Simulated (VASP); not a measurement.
Input:

```
Au3Pt
1.0
    0.00000     2.01806     2.01806
    2.01806     0.00000     2.01806
    8.06472     8.06472     0.00751
Pt Au
1 3
Cartesian
  0.00000   0.00000   0.00000
  1.99425   1.99425   0.02381
  4.03236   4.03236   0.00376
  8.08853   8.08853   4.01982
```

Calculation: PBEsol GGA, VASP's PBE PAW potentials (set 64) (plane waves; VASP). Numerical set-up: 400 eV cut-off, 15×15×4 Γ-centred mesh, tetrahedra with Blöchl corrections, potentials Pt Au.

The job: Au3Pt (ordered alloy cell), 4 atoms, PBEsol, static run, 400 eV, 15×15×4 Γ-centred mesh. Roughly how much core time does it take on a busy server core?

About 8 core-minutes (one run on a shared machine, a rough figure). It had 248 irreducible k-points, 25 bands, up to 1213 plane waves and 16 electronic steps.

The structure was generated: Au3Pt was put into an ordered model structure (R-3m), which need not be its known phase. It was relaxed first.
